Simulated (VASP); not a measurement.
Method: PBE GGA with spin-orbit coupling, VASP's PBE PAW potentials (set 64) (plane waves; VASP 6.6.1).

The input files of a VASP run:

POSCAR:
```
Ge
1
    0.0000000000     2.8201170000     2.8201170000
    2.8201170000     0.0000000000     2.8201170000
    2.8201170000     2.8201170000     0.0000000000
Ge
2
Direct
  0.5000000000   0.5000000000   0.5000000000
  0.7500000000   0.7500000000   0.7500000000
```

KPOINTS:
```
Automatic mesh
0
Gamma
8 8 8
0 0 0
```

### INCAR
```
SIGMA=0.1
GGA=PE   ! PBE
LWAVE=.FALSE.
ENCUT=300   ! plane-wave cut-off (eV)
LCHARG=.FALSE.
PREC=Accurate
LMAXMIX=4   ! l cut-off of mixed one-centre charges
MAGMOM=6*0.0
ISIF=2
GGA_COMPAT=.FALSE.
EDIFF=1E-6   ! SCF stop (eV)
NELM=100   ! most electronic steps
LORBIT=11   ! lm-projected
SYSTEM=Ge
ISMEAR=-1
LASPH=.TRUE.   ! aspherical one-centre terms
LNONCOLLINEAR=.TRUE.
LREAL=.FALSE.   ! projection in real space or not
LSORBIT=.TRUE.
ALGO=Normal
```

POTCAR, in this order: Ge_d (PBE.64 set). Program: vasp_ncl.

What VASP printed:

File OUTCAR:
```
 ion  position               nearest neighbor table
   1  0.500  0.500  0.500-   2 2.44   2 2.44   2 2.44   2 2.44
   2  0.750  0.750  0.750-   1 2.44   1 2.44   1 2.44   1 2.44
  LATTYP: Found a face centered cubic cell.
 ALAT       =     5.6402340000
 Subroutine PRICEL returns:
 Original cell was already a primitive cell.
 Subroutine GETGRP returns: Found 48 space group operations
The static configuration has the point symmetry T_d .
 The point group associated with its full space group is O_h .
The dynamic configuration has the point symmetry T_d .
The overall configuration has the point symmetry T_d .
 Subroutine INISYM returns: Found 48 space group operations
 Subroutine IBZKPT returns following result:
 Found     29 irreducible k-points:

 Following reciprocal coordinates:
            Coordinates               Weight
  0.000000  0.000000  0.000000      1.000000
  0.125000  0.000000  0.000000      8.000000
  0.250000  0.000000  0.000000      8.000000
  0.375000  0.000000  0.000000      8.000000
  0.500000  0.000000  0.000000      4.000000
  0.125000  0.125000  0.000000      6.000000
  0.250000  0.125000  0.000000     24.000000
...
```

### OSZICAR
```
       N       E                     dE             d eps       ncg     rms          rms(c)
DAV:   1     0.204936306525E+03    0.20494E+03   -0.10729E+04  2360   0.317E+03
DAV:   2     0.235076475295E+02   -0.18143E+03   -0.17754E+03  2104   0.616E+02
DAV:   3    -0.774142764223E+01   -0.31249E+02   -0.30903E+02  2360   0.171E+02
DAV:   4    -0.907105398913E+01   -0.13296E+01   -0.13268E+01  2344   0.428E+01
DAV:   5    -0.909232271809E+01   -0.21269E-01   -0.21266E-01  2260   0.556E+00    0.326E+00
DAV:   6    -0.903447980907E+01    0.57843E-01   -0.24584E-02  2252   0.165E+00    0.194E+00
DAV:   7    -0.900115017277E+01    0.33330E-01   -0.56501E-02  2184   0.223E+00    0.306E-01
DAV:   8    -0.900216241445E+01   -0.10122E-02   -0.49989E-03  2284   0.818E-01    0.126E-01
DAV:   9    -0.900304715296E+01   -0.88474E-03   -0.95406E-04  2220   0.308E-01    0.229E-02
DAV:  10    -0.900309697026E+01   -0.49817E-04   -0.10242E-04  2400   0.160E-01    0.972E-03
DAV:  11    -0.900310365445E+01   -0.66842E-05   -0.90130E-06  2212   0.308E-02    0.466E-03
DAV:  12    -0.900310602402E+01   -0.23696E-05   -0.26657E-06  1792   0.104E-02    0.216E-03
DAV:  13    -0.900310615689E+01   -0.13288E-06   -0.79649E-08  1220   0.290E-03
   1 F= -.90031062E+01 E0= -.90013528E+01  d E =-.350680E-02  mag=     0.0000     0.0000    -0.0000
```

OUTCAR:
```
------------------------ aborting loop because EDIFF is reached ----------------------------------------
  FORCE on cell =-STRESS in cart. coord.  units (eV):
  Direction    XX          YY          ZZ          XY          YZ          ZX
  --------------------------------------------------------------------------------------
  Total        0.8046703      0.8046703      0.8046703      0.0000000      0.0000000     -0.0000000
  in kB       28.7406901     28.7406901     28.7406901      0.0000000      0.0000000     -0.0000000
  external PRESSURE =      28.7406901 kB  Pullay stress =       0.0000000 kB
  volume of cell :       44.86
      direct lattice vectors                 reciprocal lattice vectors
     0.000000000  2.820117000  2.820117000    -0.177297609  0.177297609  0.177297609
     2.820117000  0.000000000  2.820117000     0.177297609 -0.177297609  0.177297609
     2.820117000  2.820117000  0.000000000     0.177297609  0.177297609 -0.177297609
 POSITION                                       TOTAL-FORCE (eV/Angst)
 -----------------------------------------------------------------------------------
      2.82012      2.82012      2.82012         0.000000      0.000000      0.000000
      4.23018      4.23018      4.23018        -0.000000     -0.000000     -0.000000
 -----------------------------------------------------------------------------------
    total drift:                               -0.000000      0.000000      0.000000
  FREE ENERGIE OF THE ION-ELECTRON SYSTEM (eV)
  ---------------------------------------------------
  free  energy   TOTEN  =        -9.0031061569 eV

  energy  without entropy=       -8.9995993527  energy(sigma->0) =       -9.00135275

 total charge

# of ion       s       p       d       tot
------------------------------------------
    1        1.129   1.275  10.026  12.430
    2        1.129   1.275  10.026  12.430
--------------------------------------------------
tot          2.257   2.550  20.052  24.860

 magnetization (x)

# of ion       s       p       d       tot
------------------------------------------
    1        0.000   0.000  -0.000   0.000
    2        0.000   0.000   0.000   0.000
--------------------------------------------------
tot          0.000   0.000   0.000   0.000

 magnetization (y)

# of ion       s       p       d       tot
------------------------------------------
    1        0.000   0.000  -0.000   0.000
    2        0.000   0.000   0.000   0.000
--------------------------------------------------
tot          0.000   0.000  -0.000   0.000

 magnetization (z)

# of ion       s       p       d       tot
------------------------------------------
    1       -0.000   0.000   0.000   0.000
    2       -0.000   0.000   0.000   0.000
--------------------------------------------------
tot         -0.000   0.000   0.000   0.000

 Ion:    1  E_soc:     -0.0183106

 Ion:    2  E_soc:     -0.0183106
```
(Selected blocks of OUTCAR.)

At this cut-off the stress carries a Pulay error, which pulls relaxed volumes low.

The structure is diamond-type Ge from a computed database's entry, with the cell rescaled, so the pressure partly reflects the chosen volume; how it stands against other phases isn't given here. The cell was not relaxed at this level. The run is one of a series of settings (GGA_COMPAT = .FALSE., LNONCOLLINEAR = .TRUE., LSORBIT = .TRUE., MAGMOM = 0.0 0.0 0.0 0.0 0.0 0.0, program vasp_ncl against the base run), some of them coarse on purpose.
